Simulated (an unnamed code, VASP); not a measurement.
# SbAs: VASP beside the unnamed code

```xyz
4
Lattice="4.9079 0.0000 0.0000 -2.4539 4.2504 0.0000 0.0000 0.0000 31.3600" Properties=species:S:1:pos:R:3 pbc="T T T"
Sb    0.0000    0.0000    8.1272
Sb    2.4539    1.4168    9.8728
As    0.0000    2.8336    7.7600
As    0.0000    2.8336   10.2400
```

Alike in both runs: functional PBE; dispersion D3(BJ); k mesh 6 × 6 × 1; occupations gaussian, width 0.1 eV; no spin polarisation.

The unnamed code relaxed the structure, and its values are those at the end. VASP's run is a single point on that final structure, the one shown.

|  | VASP | unnamed code |
| --- | --- | --- |
| version | VASP 6.6.1 | unnamed code |
| potentials or method | VASP PAW PBE potentials, release 64 (Sb, As) | scalar-relativistic, plane waves, PAW |
| plane-wave cutoff (eV) | 520 | 420 |
| valence electrons in the cell | 20 | 60 |

VASP gave:

- gap on the k mesh at the Fermi level (eV): none
- rms of the force components (eV/Å): 0.013

Task: What did the unnamed code give for the same quantities?

Result: gap on the k mesh at the Fermi level (eV): none; rms of the force components (eV/Å): 0.001.

A gap of «none» marks a metal or a gap that the smearing closes. With one functional, cell and mesh, what is left measures potentials, basis and numerics. The two sets of potentials don't hold the same shells in valence. The unnamed code warned: «slab_cell_height_set».

Spin-orbit coupling is left out, which matters for the levels of Sb.

Cost of the runs:

- unnamed code: 105 s of wall time on 1 thread of an Arm Neoverse V2, started by `dft run input.yaml --threads 1 --pin off --max-ram 2048MiB --backend cpu --events-out ev --progress --plain --runs-dir out`.

Each time is that of a single run on a host shared with other jobs, which can slow it. The unnamed code's time covers its whole relaxation, of 11 steps. The unnamed code was a development build. These times show the scale of the cost.
